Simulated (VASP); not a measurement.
A cell of TiC (rock salt) near equilibrium:

```
TiC
1.0
    0.00000     2.16711     2.16711
    2.16711     0.00000     2.16711
    2.16711     2.16711     0.00000
Ti C
1 1
Direct
  0.00000   0.00000   0.00000
  0.50000   0.50000   0.50000
```

Level of theory: PBE GGA, VASP's PBE PAW potentials (set 64) (plane waves; VASP).

```json
[
 {"run": "as it is", "ΔE (meV/atom)": "0.0", "σxx": "-0.12", "σyy": "-0.12", "σzz": "-0.12", "largest shear component, with its sign (GPa)": "0.00", "largest force (eV/Å)": "0.000"},
 {"run": "after one change", "ΔE (meV/atom)": "92.2", "σxx": "13.12", "σyy": "0.53", "σzz": "0.53", "largest shear component, with its sign (GPa)": "0.00", "largest force (eV/Å)": "1.974"}
]
```
Stress is in GPa, positive when the cell is compressed.

**Question.** Name the change that produced these shifts.
(A) atom 1 (Ti) moved by 0.200 Å along x
(B) isotropic strain of +0.5 %
(C) uniaxial strain of -1.0 % along y
(D) isotropic strain of +3.0 %

**Answer.** A, atom 1 (Ti) moved by 0.200 Å along x

The compound is TiC in the rock salt structure.
